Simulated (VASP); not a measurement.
Input:

```
CELL_PARAMETERS angstrom
      0.00000     3.35583     3.35583
      3.35583     0.00000     3.35583
      3.35583     3.35583     0.00000
ATOMIC_POSITIONS crystal
  Sr 0.99588 0.98887 0.02119
  Te 0.50412 0.51113 0.47881
```

Method: PBE GGA, VASP's PBE PAW potentials (set 64) (plane waves; VASP). Numerical set-up: 300 eV cut-off, 6×6×6 Γ-centred mesh, Gaussian smearing of 0.010 eV, potentials Sr_sv Te.

At this cut-off the stress carries a Pulay error, which pulls relaxed volumes low.

Which forces act on the atoms, in eV/Å?

```csv
atom,Fx,Fy,Fz
Sr1,-0.159,-0.279,0.246
Te2,0.159,0.279,-0.246
```

Give the stress tensor in GPa (positive for a compressed cell).

```
 0.23  -0.07   0.06
-0.07   0.55   0.10
 0.06   0.10   0.45
```
The pressure is its mean diagonal, 0.41 GPa.

The structure comes from a computed database's SrTe entry; how it stands against other phases isn't given here. The cell was not relaxed at this level, atoms are displaced from their ideal sites.
